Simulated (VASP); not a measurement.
# Ni5C2: single point with optB86b-vdW

Ni5C2, a slab with vacuum:

```
Ni C
1.0
     2.49200    0.00000    0.00000
    -1.24600    2.15814    0.00000
     0.00000    0.00000   24.33600
Ni C
5 2
Direct
  0.00000 0.00000 0.26709
  0.33333 0.66667 0.35067
  0.66667 0.33333 0.43425
  0.00000 0.00000 0.51783
  0.33333 0.66667 0.60141
  0.33333 0.66667 0.73291
  0.66667 0.33333 0.73291
```

The cell was built by a generator and needn't be a form met in nature.

```yaml
Program: VASP 6.6.1
Task: single point
Functional: optB86b-vdW
Potentials_or_basis: VASP PAW PBE potentials, release 64 (Ni, C)
Cutoff: 520 eV
k_mesh: 12 × 12 × 1
Occupations: fermi-dirac, width 0.05 eV
Spin: collinear spin, ferromagnetic start
Starting_moments: "[1.0, 1.0, 1.0, 1.0, 1.0, 0.0, 0.0] μB"
Further_INCAR_settings: ALGO = Normal; EDIFF = 1e-06; NBANDS = 42
```

```
Largest force                                         : 0.325 eV/Å
Band gap on the k mesh                                : none (metal or under the smearing width)
Net moment                                            : 3.33 μB per cell
Site moments                                          : Ni +0.67, +0.69, +0.66; C -0.00, +0.01 μB
Valence electrons inside the program's atomic spheres : Ni 9.18, 9.31, 9.30, 9.19; C 2.61
```

Forces on the atoms (eV/Å):
```
Ni   0.000  0.000  0.325
Ni   0.000  0.000 -0.112
Ni   0.000  0.000  0.006
Ni   0.000  0.000  0.105
Ni   0.000  0.000 -0.289
C    0.000  0.000 -0.041
C    0.000  0.000  0.007
```

Levels at points of the mesh, in eV from the Fermi level:
Spin up:
```csv
k point,band 29,band 30,band 31,band 32,band 33,band 34
"(0.00, 0.00, 0.00)",-0.99,-0.70,-0.70,-0.61,-0.61,-0.32
"(0.50, 0.00, 0.00)",-0.37,0.47,1.34,1.77,2.31,2.61
```
Spin down:
```
           k point  band 24  band 25  band 26  band 27  band 28  band 29
(0.00, 0.00, 0.00)    -0.66    -0.66    -0.56    -0.56    -0.32    -0.32
(0.50, 0.00, 0.00)     0.17     0.22     0.22     0.30     0.42     0.43
```

Wall time 11 min on 1 thread of Intel(R) Xeon(R) 6975P-C (Granite Rapids) (shared host), peak memory 0.8 GiB.

Caveat: the PAW data sets were made with another functional, which shifts forces and pressure a little.
